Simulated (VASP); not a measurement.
Data:

```xyz
4
Lattice="1.4737 0.8508 6.0625 -1.4737 0.8508 6.0625 0.0000 -1.7017 6.0625" Properties=species:S:1:pos:R:3 pbc="T T T"
Cr     0.0000     0.0000     9.0938
Au     0.0000     0.0000     0.0000
O      0.0000     0.0000    16.1277
O      0.0000     0.0000     2.0599
```

Method: LDA (Ceperley-Alder, Perdew-Zunger), VASP's LDA PAW potentials (set 64) (plane waves; VASP 6.6.1). Settings: 520 eV cut-off, 10×10×10 Γ-centred mesh, tetrahedra with Blöchl corrections, potentials Cr_pv Au O.

The cores are frozen, which limits the accuracy of field gradients. The run has a spin-polarised start. Other spin orders were not tried in this run.

### Question
Give the principal components of the electric field gradient (V/Å²) and the asymmetry η at each nucleus.

### Answer

| atom | Vxx | Vyy | Vzz | η |
|---|---|---|---|---|
| Cr1 | -13.2 | -13.2 | 26.5 | 0.00 |
| Au2 | 140.8 | 140.8 | -281.7 | 0.00 |
| O3 | -29.0 | -29.0 | 57.9 | 0.00 |
| O4 | -29.0 | -29.0 | 57.9 | 0.00 |

The structure comes from a computed database's CrAuO2 entry (R-3m); how it stands against other phases isn't given here. It was relaxed first, which changed the volume by -5 %.
